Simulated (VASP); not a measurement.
# BH₃: screened Coulomb integrals of an active space by constrained RPA

BH₃, molecule in box, 4 atoms in the cell.

| Functional | Screened Coulomb integral, mean over all pairs of target states (eV) | Bare Coulomb integral, mean over all pairs (eV) | Time (s) |
|---|---|---|---|
| LDA | 9.10 | 11.32 | 123 |
| PBE | 9.11 | 11.27 | 116 |
| r2SCAN | 9.31 | 11.29 | 421 |
| PBE0 | 9.33 | 11.10 | 147 |
| HSE06 | 9.23 | 11.11 | 141 |

Limits: states of equal energy are mixed arbitrarily, so only means over all pairs are fixed, not single integrals; the molecule sits in a small periodic box, and no larger one was tried.

## Input of the first row

INCAR.step1:
```
ALGO     = Normal         # electronic algorithm
EDIFF    = 1E-7           # SCF threshold, eV
ENCUT    = 420            # plane-wave cutoff, eV
GGA      = CA             # functional
ISMEAR   = -1             # smearing method
LASPH    = T              # aspherical terms in the spheres
LCHARG   = F              # write CHGCAR
LWAVE    = T              # write WAVECAR
NELM     = 150            # most SCF steps
PREC     = Accurate       # precision mode
SIGMA    = 0.02           # smearing width, eV
```

INCAR.step2, as INCAR.step1 but for:
```
- ALGO = Normal
- NELM = 150
+ ALGO = Exact
+ LOPTICS = T
+ NBANDS = 123
+ NELM = 1
```

INCAR.step3:
```
ALGO     = CRPA           # electronic algorithm
ENCUT    = 420            # plane-wave cutoff, eV
ENCUTGW  = 90             # cutoff of the response function
GGA      = CA             # functional
ISMEAR   = -1             # smearing method
LASPH    = T              # aspherical terms in the spheres
LCHARG   = F              # write CHGCAR
LOCALIZED_BASIS= BLOCH        
LWAVE    = F              # write WAVECAR
NBANDS   = 124            # bands
NCRPA_BANDS= 2 3 4        
NTARGET_STATES= 2 3 4        
PREC     = Accurate       # precision mode
PRECFOCK = Fast         
SIGMA    = 0.02           # smearing width, eV
```

KPOINTS:
```
k-points
0
Gamma
  1 1 1
```

POSCAR:
```
BH3
1.0
    6.6500000000      0.0000000000      0.0000000000
    0.0000000000      6.9200000000      0.0000000000
    0.0000000000      0.0000000000      6.2000000000
B H
1 3
Direct
    0.4781954900      0.5286633000      0.5038629000
    0.6238045100      0.5860043400      0.5964274200
    0.4345714300      0.3615101100      0.5116209700
    0.3761954900      0.6384898900      0.4035725800
```

Commands (each step's output is kept before the next begins):
```
cat potpaw_LDA.64/B_GW/POTCAR potpaw_LDA.64/H_GW/POTCAR > POTCAR
cp INCAR.step1 INCAR
mpirun -np 4 vasp_std > vasp.out
cp INCAR.step2 INCAR
mpirun -np 4 vasp_std > vasp.out
cp INCAR.step3 INCAR
mpirun -np 4 vasp_std > vasp.out
```

Changes of the last row against the first:
```
(all steps)
- GGA = CA
+ GGA = PE
+ LHFCALC = True
+ HFSCREEN = 0.2
- cat potpaw_LDA.64/B_GW/POTCAR potpaw_LDA.64/H_GW/POTCAR > POTCAR
+ cat potpaw_PBE.64/B_GW/POTCAR potpaw_PBE.64/H_GW/POTCAR > POTCAR
```

VASP 6.6.1 took 123 s on 4 cores (Intel Xeon Platinum 8488C (Sapphire Rapids)), a shared host.
